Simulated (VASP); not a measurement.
V₃Si (A15) relaxed at rising pressure, in one space group throughout; other phases were not tried. The pressures are those reached. Calculation: PBE GGA, VASP's PBE PAW potentials (set 64) (plane waves; VASP 6.6.1).

```
P (GPa)  V (Å³/atom)  k-mesh
-------  -----------  ------
-0.01         12.995   7×7×7
4.88          12.685   7×7×7
9.87          12.404   7×7×7
19.99         11.913   7×7×7
29.99         11.507   7×7×7
```

Fit an equation of state and predict the volume at 44.84 GPa.

Least squares on the third-order Birch-Murnaghan form, P = (3B0/2)(y⁷ − y⁵)[1 + (3/4)(B′ − 4)(y² − 1)] with y = (V0/V)^(1/3), gives V0 = 12.994 Å³/atom, B0 = 193 GPa and B′ = 4.0, and so 11.005 Å³/atom. The run gave 11.003 Å³/atom, -0.0 % from the fit.

Pressures at which the relaxation failed are left out.

The compound is V3Si in the A15 structure. The run is not spin-polarised, so no magnetic state was tried.
